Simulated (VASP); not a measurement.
OSZICAR of a VASP run on CuCl:

**OSZICAR**
```
...
DAV:   4    -0.384821657817E+02    0.30882E-03   -0.30265E-03  1632   0.131E+00    0.154E-01
DAV:   5    -0.384820347847E+02    0.13100E-03   -0.78773E-04  1808   0.297E-01    0.105E-01
DAV:   6    -0.384819638160E+02    0.70969E-04   -0.46332E-04  1832   0.217E-01    0.426E-02
DAV:   7    -0.384819631626E+02    0.65339E-06   -0.13342E-04  1664   0.238E-01    0.199E-02
DAV:   8    -0.384819697508E+02   -0.65882E-05   -0.41916E-05  1080   0.106E-01
  32 F= -.38481970E+02 E0= -.38481970E+02  d E =-.274395E-02
       N       E                     dE             d eps       ncg     rms          rms(c)
DAV:   1    -0.384775469719E+02    0.44162E-02   -0.20973E+00  1200   0.565E+00    0.290E-01
DAV:   2    -0.384837342074E+02   -0.61872E-02   -0.70529E-02  1776   0.201E+00    0.159E-01
DAV:   3    -0.384833930686E+02    0.34114E-03   -0.38484E-03  1528   0.152E+00    0.103E-01
DAV:   4    -0.384833282481E+02    0.64821E-04   -0.71596E-04  1632   0.681E-01    0.704E-02
DAV:   5    -0.384833081499E+02    0.20098E-04   -0.16291E-04  1760   0.178E-01    0.464E-02
DAV:   6    -0.384833027826E+02    0.53673E-05   -0.10251E-04  1576   0.955E-02    0.179E-02
DAV:   7    -0.384833051431E+02   -0.23606E-05   -0.36538E-05  1000   0.114E-01
  33 F= -.38483305E+02 E0= -.38483305E+02  d E =-.133539E-02
       N       E                     dE             d eps       ncg     rms          rms(c)
DAV:   1    -0.384396888450E+02    0.43614E-01   -0.15106E+01  1200   0.154E+01    0.767E-01
DAV:   2    -0.384889550358E+02   -0.49266E-01   -0.55267E-01  1784   0.548E+00    0.436E-01
DAV:   3    -0.384862871182E+02    0.26679E-02   -0.25706E-02  1640   0.404E+00    0.287E-01
DAV:   4    -0.384857748172E+02    0.51230E-03   -0.40785E-03  1728   0.160E+00    0.206E-01
DAV:   5    -0.384855123079E+02    0.26251E-03   -0.11268E-03  1872   0.378E-01    0.135E-01
DAV:   6    -0.384853799716E+02    0.13234E-03   -0.77874E-04  1840   0.231E-01    0.425E-02
DAV:   7    -0.384853922593E+02   -0.12288E-04   -0.21450E-04  1680   0.288E-01    0.321E-02
DAV:   8    -0.384853986858E+02   -0.64265E-05   -0.32679E-05   952   0.102E-01
  34 F= -.38485399E+02 E0= -.38485399E+02  d E =-.342894E-02
       N       E                     dE             d eps       ncg     rms          rms(c)
DAV:   1    -0.382912736680E+02    0.19412E+00   -0.61225E+01  1200   0.321E+01    0.153E+00
DAV:   2    -0.384962773298E+02   -0.20500E+00   -0.22815E+00  1792   0.110E+01    0.831E-01
DAV:   3    -0.384861886904E+02    0.10089E-01   -0.85353E-02  1680   0.797E+00    0.567E-01
DAV:   4    -0.384843564064E+02    0.18323E-02   -0.13926E-02  1768   0.286E+00    0.415E-01
DAV:   5    -0.384830533679E+02    0.13030E-02   -0.47649E-03  1800   0.665E-01    0.260E-01
DAV:   6    -0.384825354739E+02    0.51789E-03   -0.28354E-03  1848   0.426E-01    0.710E-02
DAV:   7    -0.384825667765E+02   -0.31303E-04   -0.58831E-04  1824   0.449E-01    0.618E-02
DAV:   8    -0.384825869006E+02   -0.20124E-04   -0.10052E-04  1704   0.194E-01    0.539E-02
DAV:   9    -0.384825871292E+02   -0.22854E-06   -0.10566E-05   792   0.681E-02
  35 F= -.38482587E+02 E0= -.38482587E+02  d E =-.617378E-03
       N       E                     dE             d eps       ncg     rms          rms(c)
DAV:   1    -0.383832139875E+02    0.99373E-01   -0.33099E+01  1208   0.231E+01    0.111E+00
DAV:   2    -0.384934680920E+02   -0.11025E+00   -0.12341E+00  1768   0.728E+00    0.608E-01
DAV:   3    -0.384874749377E+02    0.59932E-02   -0.37921E-02  1560   0.425E+00    0.404E-01
DAV:   4    -0.384866309149E+02    0.84402E-03   -0.84375E-03  1648   0.219E+00    0.305E-01
DAV:   5    -0.384861239882E+02    0.50693E-03   -0.20224E-03  1776   0.812E-01    0.208E-01
DAV:   6    -0.384856551309E+02    0.46886E-03   -0.26399E-03  1728   0.314E-01    0.761E-02
DAV:   7    -0.384856777885E+02   -0.22658E-04   -0.53689E-04  1624   0.301E-01    0.345E-02
DAV:   8    -0.384857038672E+02   -0.26079E-04   -0.11130E-04  1656   0.830E-02    0.309E-02
DAV:   9    -0.384857005328E+02    0.33344E-05   -0.13274E-05   744   0.837E-02
  36 F= -.38485701E+02 E0= -.38485701E+02  d E =-.373078E-02
       N       E                     dE             d eps       ncg     rms          rms(c)
DAV:   1    -0.384779179963E+02    0.77859E-02   -0.36202E+00  1184   0.745E+00    0.377E-01
DAV:   2    -0.384887067718E+02   -0.10789E-01   -0.12115E-01  1784   0.234E+00    0.212E-01
DAV:   3    -0.384879470365E+02    0.75974E-03   -0.50340E-03  1584   0.114E+00    0.142E-01
DAV:   4    -0.384878839719E+02    0.63065E-04   -0.88808E-04  1672   0.551E-01    0.108E-01
DAV:   5    -0.384878424279E+02    0.41544E-04   -0.18148E-04  1712   0.320E-01    0.774E-02
DAV:   6    -0.384877908543E+02    0.51574E-04   -0.23223E-04  1776   0.169E-01    0.346E-02
DAV:   7    -0.384877914226E+02   -0.56828E-06   -0.69417E-05  1312   0.853E-02
  37 F= -.38487791E+02 E0= -.38487791E+02  d E =-.209089E-02
       N       E                     dE             d eps       ncg     rms          rms(c)
DAV:   1    -0.384727812005E+02    0.15010E-01   -0.56907E+00  1184   0.936E+00    0.488E-01
DAV:   2    -0.384900511847E+02   -0.17270E-01   -0.19412E-01  1768   0.293E+00    0.264E-01
DAV:   3    -0.384888332332E+02    0.12180E-02   -0.82122E-03  1592   0.143E+00    0.172E-01
DAV:   4    -0.384887274468E+02    0.10579E-03   -0.14142E-03  1680   0.690E-01    0.128E-01
DAV:   5    -0.384886629685E+02    0.64478E-04   -0.31000E-04  1736   0.421E-01    0.889E-02
DAV:   6    -0.384885871630E+02    0.75805E-04   -0.32999E-04  1992   0.226E-01    0.398E-02
DAV:   7    -0.384885865211E+02    0.64195E-06   -0.90368E-05  1512   0.102E-01
  38 F= -.38488587E+02 E0= -.38488587E+02  d E =-.288599E-02
       N       E                     dE             d eps       ncg     rms          rms(c)
DAV:   1    -0.384755216068E+02    0.13066E-01   -0.45866E+00  1184   0.836E+00    0.497E-01
DAV:   2    -0.384913147300E+02   -0.15793E-01   -0.18070E-01  1768   0.315E+00    0.257E-01
DAV:   3    -0.384903400293E+02    0.97470E-03   -0.85158E-03  1456   0.206E+00    0.165E-01
DAV:   4    -0.384902067571E+02    0.13327E-03   -0.18362E-03  1648   0.108E+00    0.122E-01
DAV:   5    -0.384901528717E+02    0.53885E-04   -0.39279E-04  1752   0.321E-01    0.807E-02
DAV:   6    -0.384901105175E+02    0.42354E-04   -0.29461E-04  1768   0.159E-01    0.385E-02
DAV:   7    -0.384901133744E+02   -0.28569E-05   -0.89922E-05  1536   0.128E-01
  39 F= -.38490113E+02 E0= -.38490113E+02  d E =-.152685E-02
       N       E                     dE             d eps       ncg     rms          rms(c)
DAV:   1    -0.384877290682E+02    0.23814E-02   -0.82886E-01  1184   0.354E+00    0.211E-01
DAV:   2    -0.384903037212E+02   -0.25747E-02   -0.29405E-02  1760   0.114E+00    0.834E-02
DAV:   3    -0.384901916944E+02    0.11203E-03   -0.80536E-04  1536   0.500E-01    0.652E-02
DAV:   4    -0.384901703601E+02    0.21334E-04   -0.19377E-04  1616   0.336E-01    0.447E-02
DAV:   5    -0.384901599575E+02    0.10403E-04   -0.35861E-05   984   0.151E-01    0.298E-02
DAV:   6    -0.384901611102E+02   -0.11527E-05   -0.11429E-04  1336   0.841E-02    0.120E-02
DAV:   7    -0.384901631182E+02   -0.20080E-05   -0.20963E-05   808   0.416E-02
  40 F= -.38490163E+02 E0= -.38490163E+02  d E =-.157660E-02
       N       E                     dE             d eps       ncg     rms          rms(c)
DAV:   1    -0.384898978395E+02    0.26327E-03   -0.99617E-02  1176   0.123E+00    0.658E-02
DAV:   2    -0.384902063028E+02   -0.30846E-03   -0.34383E-03  1752   0.396E-01    0.324E-02
DAV:   3    -0.384901938941E+02    0.12409E-04   -0.10656E-04  1352   0.268E-01    0.256E-02
DAV:   4    -0.384901898536E+02    0.40404E-05   -0.17760E-05   736   0.123E-01
  41 F= -.38490190E+02 E0= -.38490190E+02  d E =-.160333E-02
       N       E                     dE             d eps       ncg     rms          rms(c)
DAV:   1    -0.384899334028E+02    0.26049E-03   -0.87898E-02  1200   0.115E+00    0.555E-02
DAV:   2    -0.384901858376E+02   -0.25243E-03   -0.28227E-03  1760   0.341E-01    0.264E-02
DAV:   3    -0.384901758090E+02    0.10029E-04   -0.33642E-05   968   0.103E-01    0.201E-02
DAV:   4    -0.384901717438E+02    0.40652E-05   -0.17274E-05   728   0.106E-01
  42 F= -.38490172E+02 E0= -.38490172E+02  d E =-.158522E-02
       N       E                     dE             d eps       ncg     rms          rms(c)
DAV:   1    -0.384900959478E+02    0.79861E-04   -0.21600E-02  1208   0.574E-01    0.264E-02
DAV:   2    -0.384901540809E+02   -0.58133E-04   -0.71029E-04  1760   0.191E-01    0.144E-02
DAV:   3    -0.384901521767E+02    0.19043E-05   -0.24730E-05   920   0.155E-01    0.849E-03
DAV:   4    -0.384901515364E+02    0.64025E-06   -0.50601E-06   688   0.640E-02
  43 F= -.38490152E+02 E0= -.38490152E+02  d E =-.156502E-02
       N       E                     dE             d eps       ncg     rms          rms(c)
DAV:   1    -0.384885280735E+02    0.16241E-02   -0.45840E-01  1152   0.267E+00    0.255E-01
DAV:   2    -0.384908778798E+02   -0.23498E-02   -0.27078E-02  1752   0.991E-01    0.919E-02
DAV:   3    -0.384907580769E+02    0.11980E-03   -0.54220E-04  1616   0.427E-01    0.837E-02
DAV:   4    -0.384907369973E+02    0.21080E-04   -0.16084E-04  1616   0.323E-01    0.519E-02
DAV:   5    -0.384907198155E+02    0.17182E-04   -0.31584E-05   888   0.154E-01    0.332E-02
DAV:   6    -0.384907252359E+02   -0.54204E-05   -0.18923E-04  1672   0.762E-02    0.148E-02
DAV:   7    -0.384907261897E+02   -0.95379E-06   -0.14046E-05   848   0.291E-02
  44 F= -.38490726E+02 E0= -.38490726E+02  d E =-.574653E-03
```

Q: Which electronic solver shows in the log?

A: It is blocked Davidson (ALGO = Normal, or the opening steps of other solvers). The INCAR had ALGO = Normal.

Q: Can the final energy be trusted as converged?

A: The calculation finished and met its thresholds. It stopped with EDIFF = 1E-5, NELM = 100, NSW = 120 and EDIFFG = -0.03 after 44 ionic steps (PBE GGA, plane waves, VASP's PBE PAW potentials (set 64)).

The cell is a thin slab with vacuum, built from CuCl (zinc blende): (110) face.
